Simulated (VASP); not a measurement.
Here is the system:

```
C62Ge
1.0
    7.14656     0.00000     0.00000
    0.00000     7.14656     0.00000
    0.00000     0.00000     7.14656
C Ge
62 1
Direct
  0.49831   0.00015   0.00023
  0.62087   0.12921   0.12928
  0.74702   0.25280   0.00371
  0.87061   0.37892   0.12929
  0.74702   0.00367   0.25283
  0.87059   0.12922   0.37897
  0.99848   0.00134   0.00139
  0.12122   0.12654   0.12660
  0.24605   0.24942   0.99886
  0.36877   0.37460   0.12198
  0.49936   0.50046   0.99966
  0.62520   0.63106   0.12199
  0.75039   0.75376   0.99887
  0.87325   0.87858   0.12660
  0.24605   0.99882   0.24948
  0.36877   0.12190   0.37466
  0.48210   0.24459   0.24464
  0.75520   0.51771   0.24467
  0.87789   0.63103   0.37469
  0.49938   0.99960   0.50052
  0.62520   0.12190   0.63112
  0.75520   0.24462   0.51777
  0.87791   0.37463   0.63109
  0.75039   0.99883   0.75383
  0.87329   0.12654   0.87865
  0.99965   0.50149   0.00022
  0.12229   0.62694   0.12269
  0.24998   0.74983   0.99781
  0.37286   0.87751   0.12268
  0.99616   0.25279   0.25285
  0.12299   0.37593   0.37599
  0.24530   0.50177   0.24537
  0.36806   0.63177   0.35864
  0.49804   0.75451   0.24537
  0.62388   0.87684   0.37599
  0.99964   0.00017   0.50158
  0.12230   0.12263   0.62699
  0.24530   0.24531   0.50182
  0.36809   0.35857   0.63179
  0.64124   0.63175   0.63180
  0.75452   0.75452   0.50184
  0.87719   0.87753   0.62701
  0.24999   0.99777   0.74987
  0.37288   0.12260   0.87758
  0.49807   0.24530   0.75457
  0.62388   0.37594   0.87691
  0.75451   0.50176   0.75458
  0.87719   0.62693   0.87760
  0.00097   0.75374   0.24949
  0.12365   0.87614   0.37497
  0.00021   0.50045   0.50052
  0.12712   0.62352   0.62359
  0.25269   0.74710   0.49745
  0.37629   0.87270   0.62357
  0.00100   0.24945   0.75381
  0.12368   0.37492   0.87623
  0.25269   0.49738   0.74720
  0.37629   0.62354   0.87277
  0.50243   0.74712   0.74719
  0.62490   0.87615   0.87623
  0.00204   0.74983   0.74991
  0.12478   0.87505   0.87512
  0.56146   0.43836   0.43844
```

All values below come from HSE06 screened hybrid, VASP's PBE PAW potentials (set 64) (plane waves; VASP 6.6.1). Numerical set-up: PREC = Normal, LREAL = Auto, ISYM = 0, EDIFF = 1E-5, 400 eV cut-off, 1×1×1 Γ-centred mesh, Gaussian smearing of 0.050 eV, potentials C Ge. Starting moments (MAGMOM): 63*0.0317. The cell's moment is fixed (NUPDOWN = 2).

The supercell is sampled at Γ alone, which is coarse: total energies, pressure and levels can be off, energies of defects by several tenths of an eV.

Task: Estimate the cell moment, energy per atom (σ→0), largest force.

Result: 
```
Property                         Value
---------------------  ---------------
cell moment                    2.00 μB
energy per atom (σ→0)  -10299 meV/atom
largest force               0.138 eV/Å
```

Task: Give the moment on each site (PAW-sphere projection).

Result: 
```csv
site,moment (μB)
C1,0.02
C2,0.00
C3,0.01
C4,0.00
C5,0.01
C6,0.00
C7,0.01
C8,0.00
C9,0.02
C10,0.01
C11,0.00
C12,0.01
C13,0.02
C14,0.00
C15,0.02
C16,0.01
C17,0.16
C18,0.16
C19,0.01
C20,0.00
C21,0.01
C22,0.16
C23,0.01
C24,0.02
C25,0.00
C26,0.02
C27,0.02
C28,0.00
C29,0.02
C30,0.01
C31,0.00
C32,0.01
C33,0.16
C34,0.01
C35,0.00
C36,0.02
C37,0.02
C38,0.01
C39,0.16
C40,0.16
C41,0.01
C42,0.02
C43,0.00
C44,0.02
C45,0.01
C46,0.00
C47,0.01
C48,0.02
C49,0.02
C50,0.02
C51,0.00
C52,0.01
C53,0.00
C54,0.01
C55,0.02
C56,0.02
C57,0.00
C58,0.01
C59,0.00
C60,0.02
C61,0.00
C62,0.01
Ge63,0.02
```

Total energies compare only between runs with the same potentials, cut-off and functional.

The cell is a supercell with a defect, built from C (diamond): Ge_C-vac_C. The cell's shape comes from a PBE relaxation.
